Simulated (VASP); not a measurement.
# LaSb (I-4m2) in VASP: settings compared

The runs below take LaSb through single point, with r2SCAN, PBE.

All numbers are computed with VASP 6.6.1; they aren't measurements. Logs are shortened: lines on timing, memory, paths and dates and some standing lists are left out, and cuts for length are marked.

## (1) The cell of the first run

It takes space group I-4m2 (No. 119, tetragonal). Conventional cell: a = 5.143 Å, b = 5.143 Å, c = 7.694 Å, α = 90.00°, β = 90.00°, γ = 90.00°. La (site symmetry -4m2) has 4 Sb at 3.21 Å within 4.2 Å. Within 4.2 Å of Sb (site symmetry -4m2) lie 4 La at 3.21 Å.

## (2) Single point, r2SCAN (uniaxial x strain +5.8%)

POSCAR reads:

```
LaSb
1.0
    0.0000000000      3.6369724434      3.6369724434
    3.8468257534      0.0000000000      3.6369724434
    3.8468257534      3.6369724434      0.0000000000
La Sb
1 1
Direct
    0.0000000000      0.0000000000      0.0000000000
    0.2500000000      0.2500000000      0.2500000000
```

INCAR.step1 reads:

```
SYSTEM = LaSb
  PREC = Accurate
  ENCUT = 520
  ISMEAR = 0
  SIGMA = 0.01
  LREAL = .False.
  LASPH = .True.
  NELM = 100
  NBANDS = 15
  GGA = PE
  ALGO = Normal
  EDIFF = 1E-4
  LWAVE = .True.
  LCHARG = .False.
```

INCAR.step2 reads:

```
SYSTEM = LaSb
  PREC = Accurate
  ENCUT = 520
  EDIFF = 1E-6
  ISMEAR = 0
  SIGMA = 0.01
  LREAL = .False.
  LASPH = .True.
  NELM = 100
  ALGO = Normal
  ISIF = 2
  LWAVE = .False.
  LCHARG = .False.
  METAGGA = R2SCAN
  LMIXTAU = .True.
  NBANDS = 15
  ISTART = 1
```

KPOINTS reads:

```
Automatic mesh
0
Gamma
  6 6 6
  0 0 0
```

Potentials or basis: VASP PAW PBE potentials, release 64 (La, Sb).

Started as:

```bash
$ cat potpaw_PBE.64/La/POTCAR potpaw_PBE.64/Sb/POTCAR > POTCAR
$ cp INCAR.step1 INCAR
$ mpirun -np 1 vasp_std > vasp.out
$ cp INCAR.step2 INCAR
$ mpirun -np 1 vasp_std > vasp.out
```

OUTCAR:

```text
SYSTEM = LaSb
   PREC = Accurate
   ENCUT = 520
   EDIFF = 1E-6
   ISMEAR = 0
   LREAL = .False.
   LASPH = .True.
   NELM = 100
   ISIF = 2
   METAGGA = R2SCAN
   ISTART = 1

 ion  position               nearest neighbor table
   1  0.000  0.000  0.000-   2 3.21   2 3.21   2 3.21   2 3.21
   2  0.250  0.250  0.250-   1 3.21   1 3.21   1 3.21   1 3.21

  LATTYP: Found a body centered tetragonal cell.
 ALAT       =     5.1434557554
 C/A-ratio  =     1.4958136849

  Lattice vectors:

 A1 = (   3.8468257534,   0.0000000000,   3.6369724434)
 A2 = (   3.8468257534,   0.0000000000,  -3.6369724434)
 A3 = (  -3.8468257534,   3.6369724434,   0.0000000000)

Analysis of symmetry for initial positions (statically):
=====================================================================
 Subroutine PRICEL returns:
 Original cell was already a primitive cell.

 Routine SETGRP: Setting up the symmetry group for a
 body centered tetragonal supercell.

 Subroutine GETGRP returns: Found  8 space group operations
 (whereof  8 operations were pure point group operations)
 out of a pool of 16 trial point group operations.

The static configuration has the point symmetry D_2d.

Analysis of symmetry for dynamics (positions and initial velocities):
=====================================================================
 Subroutine PRICEL returns:
 Original cell was already a primitive cell.

 Routine SETGRP: Setting up the symmetry group for a
 body centered tetragonal supercell.

 Subroutine GETGRP returns: Found  8 space group operations
 (whereof  8 operations were pure point group operations)
 out of a pool of 16 trial point group operations.

The dynamic configuration has the point symmetry D_2d.

 Subroutine INISYM returns: Found  8 space group operations
 (whereof  8 operations are pure point group operations),
 and found     1 'primitive' translations

----------------------------------------------------------------------------------------

                                     Primitive cell

  volume of cell :     101.7683

  direct lattice vectors                    reciprocal lattice vectors
     0.000000000  3.636972443  3.636972443    -0.129977294  0.137476983  0.137476983
     3.846825753  0.000000000  3.636972443     0.129977294 -0.137476983  0.137476983
     3.846825753  3.636972443  0.000000000     0.129977294  0.137476983 -0.137476983

  length of vectors
     5.143455755  5.293924530  5.293924530     0.233867353  0.233867353  0.233867353

  position of ions in fractional coordinates (direct lattice)
     0.000000000  0.000000000  0.000000000
     0.250000000  0.250000000  0.250000000

  ion indices of the primitive-cell ions
   primitive index   ion index
                 1           1
                 2           2

----------------------------------------------------------------------------------------

 KPOINTS: Automatic mesh

Automatic generation of k-mesh.
 Grid dimensions read from file:
 generate k-points for:    6    6    6

 Generating k-lattice:

  Cartesian coordinates                     Fractional coordinates (reciprocal lattice)
    -0.021662882  0.022912831  0.022912831     0.166666667  0.000000000  0.000000000
     0.021662882 -0.022912831  0.022912831     0.000000000  0.166666667 -0.000000000
     0.021662882  0.022912831 -0.022912831     0.000000000 -0.000000000  0.166666667

  Length of vectors
     0.038977892  0.038977892  0.038977892

  Shift w.r.t. Gamma in fractional coordinates (k-lattice)
     0.000000000  0.000000000  0.000000000

 Subroutine IBZKPT returns following result:
 ===========================================

 Found     30 irreducible k-points:

 Following reciprocal coordinates:
            Coordinates               Weight
  0.000000  0.000000  0.000000      1.000000
  0.166667  0.000000  0.000000      8.000000
  0.333333  0.000000  0.000000      8.000000
  0.500000 -0.000000 -0.000000      4.000000
  0.166667  0.166667  0.000000      4.000000
  0.333333  0.166667  0.000000     16.000000
[... 16 lines left out ...]
 -0.333333  0.500000  0.166667      4.000000
  0.333333 -0.333333  0.166667      8.000000
 [... further k-points ...]
   k-points           NKPTS =     30   k-points in BZ     NKDIM =     30   number of bands    NBANDS=     15
   number of dos      NEDOS =    301   number of ions     NIONS =      2
   total plane-waves  NPLWV =  64000
   dimension x,y,z NGX =    40 NGY =   40 NGZ =   40
   dimension x,y,z NGXF=    80 NGYF=   80 NGZF=   80
   ions per type =               1   1
   NGX,Y,Z   is equivalent  to a cutoff of  12.93, 12.56, 12.56 a.u.
   NGXF,Y,Z  is equivalent  to a cutoff of  25.86, 25.12, 25.12 a.u.
 SYSTEM =  LaSb
   PREC   = accura    normal or accurate (medium, high low for compatibility)
   ISTART =      1    job   : 0-new  1-cont  2-samecut
   ICHARG =      0    charge: 1-file 2-atom 10-const
   ISPIN  =      1    spin polarized calculation?
   LNONCOLLINEAR =      F non collinear calculations
   LSORBIT =      F    spin-orbit coupling
   LASPH  =      T    aspherical Exc in radial PAW
   ENCUT  =  520.0 eV  38.22 Ry    6.18 a.u.   9.56  9.84  9.84*2*pi/ulx,y,z
   NELM   =    100;   NELMIN=  2; NELMDL=  0     # of ELM steps
   EDIFF  = 0.1E-05   stopping-criterion for ELM
   LREAL  =      F    real-space projection
   EDIFFG = 0.1E-04   stopping-criterion for IOM
   NSW    =      0    number of steps for IOM
   IBRION =     -1    ionic relax: 0-MD 1-quasi-New 2-CG
   NFREE  =      0    steps in history (QN), initial steepest desc. (CG)
   ISIF   =      2    stress and relaxation
   ISYM   =      2    0-nonsym 1-usesym 2-fastsym
   POTIM  = 0.5000    time-step for ionic-motion
   TEBEG  =    0.0;   TEEND  =   0.0 temperature during run
   PSTRESS=    0.0 pullay stress
   NELECT =      16.0000    total number of electrons
   NUPDOWN=      -1.0000    fix difference up-down
   EMIN   =  10.00;   EMAX   =-10.00  energy-range for DOS
   EFERMI =   0.00;   METHOD = LEGACY
   ISMEAR =     0;   SIGMA  =   0.01  broadening in eV -4-tet -1-fermi 0-gaus
   EFERMI_NEDOS =   21; number of points for ismear=-14 and -15
   IALGO  =     38    algorithm
   IMIX   =      4    mixing-type and parameters
     AMIX     =   0.40;   BMIX     =  1.00
     AMIX_MAG =   1.60;   BMIX_MAG =  1.00
  volume/ion in A,a.u.               =      50.88       343.38
  Fermi-wavevector in a.u.,A,eV,Ry     =   0.883576  1.669717 10.622161  0.780707
  Thomas-Fermi vector in A             =   2.004361
   LORBIT       =      0    0 simple, 1 ext, 2 COOP (PROOUT), +10 PAW based schemes
   METAGGA = R2SCAN    functional components
   LHFCALC =     F    Hartree Fock is set to
   AEXX    =    0.0000 exact exchange contribution
   IVDW    =     0    specifies the selected vdW correction
   LEPSILON=     F    determine dielectric tensor
   LRPA    =     F    only Hartree local field effects (RPA)
 non-spin polarized calculation
 Gauss-broadening in eV      SIGMA  =   0.01
  energy-cutoff  :      520.00
  volume of cell :      101.77
 maximum number of plane-waves:      2770
 NGX is ok and might be reduce to    40
   NGX = 19   NGY = 19   NGZ = 19

 number of electron      16.0000000 magnetization

 Free energy of the ion-electron system (eV)
  ---------------------------------------------------
  ext. energy  EPLUGINS =         0.00000000
  ---------------------------------------------------
  free energy    TOTEN  =       -57.34450126 eV

  energy without entropy =      -57.34450126  energy(sigma->0) =      -57.34450126

 E-fermi :   2.8797     XC(G=0):  -7.9163

 val. band max:        2.8285173475   @ k =   0.0000   0.5000   0.5000
 cond. band min:       4.3178008979   @ k =  -0.1667   0.5000   0.3333
 fundamental gap:      1.4892835504
 Fermi energy:         2.8797001786

 k-point     1 :       0.0000    0.0000    0.0000
  band No.  band energies     occupation
      1     -30.9967      2.00000
      2     -14.1984      2.00000
      3     -14.1984      2.00000
      4     -14.1835      2.00000
      5      -5.1381      2.00000
      6       1.8915      2.00000
      7       1.9678      2.00000
      8       1.9678      2.00000
      9       4.7522      0.00000
     10       5.2754      0.00000
     11       5.2892      0.00000
     12       5.2892      0.00000
     13       5.3614      0.00000
     14       5.3684      0.00000
     15       5.3684      0.00000

 k-point     2 :       0.1667    0.0000    0.0000
  band No.  band energies     occupation
      1     -30.9958      2.00000
      2     -14.2205      2.00000
      3     -14.2010      2.00000
      4     -14.1900      2.00000
      5      -5.0381      2.00000
      6       1.7481      2.00000
      7       1.9954      2.00000
      8       2.0599      2.00000
      9       4.9754      0.00000
     10       5.1926      0.00000
     11       5.2658      0.00000
     12       5.2761      0.00000
     13       5.3357      0.00000
     14       5.3451      0.00000
     15       5.3673      0.00000

 k-point     3 :       0.3333    0.0000    0.0000
  band No.  band energies     occupation
      1     -30.9940      2.00000
      2     -14.2686      2.00000
      3     -14.2062      2.00000
      4     -14.1985      2.00000
      5      -4.8397      2.00000
      6       1.6024      2.00000
      7       2.1157      2.00000
      8       2.2364      2.00000
      9       5.1087      0.00000
     10       5.1702      0.00000
     11       5.2177      0.00000
     12       5.2513      0.00000
     13       5.3390      0.00000
     14       5.3404      0.00000
     15       5.3685      0.00000

 k-point     4 :       0.5000   -0.0000   -0.0000
  band No.  band energies     occupation
      1     -30.9931      2.00000
      2     -14.2925      2.00000
      3     -14.2088      2.00000
      4     -14.2025      2.00000
      5      -4.7419      2.00000
      6       1.6315      2.00000
      7       2.1596      2.00000
      8       2.3172      2.00000
      9       5.1042      0.00000
     10       5.1916      0.00000
     11       5.2052      0.00000
     12       5.2187      0.00000
     13       5.3434      0.00000
     14       5.3445      0.00000
     15       5.3690      0.00000
[... 307 lines left out ...]
 k-point    22 :       0.3333    0.5000    0.1667
  band No.  band energies     occupation
      1     -30.9926      2.00000
      2     -14.2787      2.00000
      3     -14.2341      2.00000
      4     -14.2036      2.00000
      5      -4.7072      2.00000
      6       1.5735      2.00000
      7       2.1963      2.00000
      8       2.4196      2.00000
      9       4.7565      0.00000
     10       5.1368      0.00000
     11       5.2441      0.00000
     12       5.2793      0.00000
     13       5.3233      0.00000
     14       5.3535      0.00000
     15       5.4029      0.00000

 k-point    23 :      -0.3333    0.5000    0.1667
  band No.  band energies     occupation
      1     -30.9918      2.00000
      2     -14.2900      2.00000
      3     -14.2338      2.00000
      4     -14.2217      2.00000
      5      -4.6081      2.00000
      6       1.5715      2.00000
      7       2.2330      2.00000
      8       2.7838      2.00000
      9       4.3881      0.00000
     10       5.1374      0.00000
     11       5.2246      0.00000
     12       5.2738      0.00000
     13       5.3112      0.00000
     14       5.3628      0.00000
     15       5.4234      0.00000

 k-point    24 :       0.3333   -0.3333    0.1667
  band No.  band energies     occupation
      1     -30.9920      2.00000
      2     -14.2883      2.00000
      3     -14.2411      2.00000
      4     -14.2077      2.00000
      5      -4.6421      2.00000
      6       1.8297      2.00000
      7       1.9768      2.00000
      8       2.5186      2.00000
      9       4.5603      0.00000
     10       5.1678      0.00000
     11       5.2414      0.00000
     12       5.2744      0.00000
     13       5.3196      0.00000
     14       5.3541      0.00000
     15       5.3994      0.00000

 [... further k-points ...]

------------------------ aborting loop because EDIFF is reached ----------------------------------------

  FORCE on cell =-STRESS in cart. coord.  units (eV):
  Direction    XX          YY          ZZ          XY          YZ          ZX
  --------------------------------------------------------------------------------------
  -------------------------------------------------------------------------------------
  Total       -1.3143136     -1.0504280     -1.0504280      0.0000000      0.0000000     -0.0000000
  in kB      -20.6917415    -16.5372893    -16.5372893      0.0000000      0.0000000     -0.0000000
  external PRESSURE =     -17.9221067 kB  Pullay stress =       0.0000000 kB

 VOLUME and BASIS-vectors are now :
 -----------------------------------------------------------------------------
  energy-cutoff  :      520.00
  volume of cell :      101.77
      direct lattice vectors                 reciprocal lattice vectors
     0.000000000  3.636972443  3.636972443    -0.129977294  0.137476983  0.137476983
     3.846825753  0.000000000  3.636972443     0.129977294 -0.137476983  0.137476983
     3.846825753  3.636972443  0.000000000     0.129977294  0.137476983 -0.137476983

 POSITION                                       TOTAL-FORCE (eV/Angst)
 -----------------------------------------------------------------------------------
      0.00000      0.00000      0.00000         0.000000      0.000000      0.000000
      1.92341      1.81849      1.81849        -0.000000     -0.000000     -0.000000
 -----------------------------------------------------------------------------------
    total drift:                                0.000000      0.000000      0.000000

  FREE ENERGIE OF THE ION-ELECTRON SYSTEM (eV)
  ---------------------------------------------------
  free  energy   TOTEN  =       -57.3445012552 eV

  energy  without entropy=      -57.3445012552  energy(sigma->0) =      -57.34450126
```

Run time: 87 s. Hardware: 1 thread of Intel Xeon 6975P-C (Granite Rapids), shared host; peak memory 0.3 GiB.

What came out:

| Item | Value |
| --- | --- |
| Free energy | -57.3445 eV |
| Pressure | -1.8 GPa |
| Band gap on the k mesh | 1.49 eV (least direct gap 1.50 eV) |

Caveat: the cell differs from its parent crystal (uniaxial x strain +5.8%); the cell is a generated zincblende structure, which needn't be the stable form of LaSb; the PAW data sets were made with another functional, which shifts forces and pressure a little; spin-orbit coupling is left out, which moves the levels of the heavy elements.

## (3) Single point, PBE (uniaxial x strain +5.8%)

INCAR reads:

```
PREC = Accurate
ENCUT = 520
EDIFF = 1E-6
ISMEAR = -1
SIGMA = 0.02
LREAL = F
LASPH = T
NELM = 100
ALGO = Normal
ISIF = 2
LWAVE = F
LCHARG = F
GGA = PE
NBANDS = 15
```

KPOINTS reads:

```
Automatic mesh
0
Gamma
  6 6 6
```

POSCAR is that of step 2.

Potentials or basis: VASP PAW PBE potentials, release 64 (La, Sb).

Started as:

```bash
$ cat potpaw_PBE.64/La/POTCAR potpaw_PBE.64/Sb/POTCAR > POTCAR
$ mpirun -np 1 vasp_std > vasp.out
```

OUTCAR:

```text
PREC = Accurate
   ENCUT = 520
   EDIFF = 1E-6
   ISMEAR = -1
   LREAL = F
   LASPH = T
   NELM = 100
   ISIF = 2
   GGA = PE

 ion  position               nearest neighbor table
   1  0.000  0.000  0.000-   2 3.21   2 3.21   2 3.21   2 3.21
   2  0.250  0.250  0.250-   1 3.21   1 3.21   1 3.21   1 3.21

  LATTYP: Found a body centered tetragonal cell.
 ALAT       =     5.1434557554
 C/A-ratio  =     1.4958136849

  Lattice vectors:
[... 616 lines left out ...]
     15       5.0785      0.00000

 [... further k-points ...]

------------------------ aborting loop because EDIFF is reached ----------------------------------------

  FORCE on cell =-STRESS in cart. coord.  units (eV):
  Direction    XX          YY          ZZ          XY          YZ          ZX
  --------------------------------------------------------------------------------------
  -------------------------------------------------------------------------------------
  Total       -1.1773867     -0.9506668     -0.9506668      0.0000000      0.0000000      0.0000000
  in kB      -18.5360487    -14.9667114    -14.9667114      0.0000000      0.0000000      0.0000000
  external PRESSURE =     -16.1564905 kB  Pullay stress =       0.0000000 kB

 VOLUME and BASIS-vectors are now :
 -----------------------------------------------------------------------------
  energy-cutoff  :      520.00
  volume of cell :      101.77
      direct lattice vectors                 reciprocal lattice vectors
     0.000000000  3.636972443  3.636972443    -0.129977294  0.137476983  0.137476983
     3.846825753  0.000000000  3.636972443     0.129977294 -0.137476983  0.137476983
     3.846825753  3.636972443  0.000000000     0.129977294  0.137476983 -0.137476983

 POSITION                                       TOTAL-FORCE (eV/Angst)
 -----------------------------------------------------------------------------------
      0.00000      0.00000      0.00000        -0.000000     -0.000000     -0.000000
      1.92341      1.81849      1.81849         0.000000      0.000000      0.000000
 -----------------------------------------------------------------------------------
    total drift:                               -0.000000      0.000000      0.000000

  FREE ENERGIE OF THE ION-ELECTRON SYSTEM (eV)
  ---------------------------------------------------
  free  energy   TOTEN  =       -10.4603384823 eV

  energy  without entropy=      -10.4603384823  energy(sigma->0) =      -10.46033848
```

OSZICAR:

```text
N       E                     dE             d eps       ncg     rms          rms(c)
DAV:   1     0.141796684317E+03    0.14180E+03   -0.52199E+03   900   0.108E+03
DAV:   2     0.709536432228E+01   -0.13470E+03   -0.12583E+03  1222   0.172E+02
DAV:   3    -0.980835877048E+01   -0.16904E+02   -0.16599E+02  1271   0.100E+02
DAV:   4    -0.108039720752E+02   -0.99561E+00   -0.99234E+00  1684   0.211E+01
DAV:   5    -0.108431220744E+02   -0.39150E-01   -0.39133E-01  1213   0.358E+00    0.353E+00
DAV:   6    -0.104868935683E+02    0.35623E+00   -0.92284E-01  1410   0.371E+00    0.235E+00
DAV:   7    -0.104440201532E+02    0.42873E-01   -0.31841E-01  1504   0.278E+00    0.979E-01
DAV:   8    -0.104576766504E+02   -0.13656E-01   -0.43035E-02  1654   0.161E+00    0.314E-01
DAV:   9    -0.104601404827E+02   -0.24638E-02   -0.61652E-03  1601   0.881E-01    0.179E-01
DAV:  10    -0.104600647916E+02    0.75691E-04   -0.35507E-04  1465   0.174E-01    0.995E-02
DAV:  11    -0.104603189176E+02   -0.25413E-03   -0.47912E-04  1180   0.125E-01    0.124E-02
DAV:  12    -0.104603382587E+02   -0.19341E-04   -0.63275E-05  1553   0.522E-02    0.979E-03
DAV:  13    -0.104603397765E+02   -0.15178E-05   -0.38630E-05  1721   0.449E-02    0.423E-03
DAV:  14    -0.104603382471E+02    0.15293E-05   -0.61968E-06  1418   0.117E-02    0.730E-04
DAV:  15    -0.104603384823E+02   -0.23512E-06   -0.24446E-07   961   0.318E-03
   1 F= -.10460338E+02 E0= -.10460338E+02  d E =-.114194E-10
```

stdout:

```text
POSCAR found type information on POSCAR LaSb
 POSCAR found :  2 types and       2 ions
 scaLAPACK will be used
 LDA part: xc-table for (Slater+PW92), standard interpolation
 POSCAR, INCAR and KPOINTS ok, starting setup
 FFT: planning ... GRIDC
 FFT: planning ... GRID_SOFT
 FFT: planning ... GRID
 WAVECAR not read
 entering main loop
```

Run time: 23 s. Hardware: 1 thread of Intel Xeon 6975P-C (Granite Rapids), shared host; peak memory 0.27 GiB.

Results:

* Free energy: -10.4603 eV
* Pressure: -1.6 GPa
* Band gap on the k mesh: 1.26 eV (least direct gap 1.27 eV)

Stress tensor (GPa, compression positive):
```
-1.85  0.00  0.00
 0.00 -1.50  0.00
 0.00  0.00 -1.50
```

Caveat: the cell differs from its parent crystal (uniaxial x strain +5.8%); the cell is a generated zincblende structure, which needn't be the stable form of LaSb; spin-orbit coupling is left out, which moves the levels of the heavy elements. A k mesh can miss the band edges.
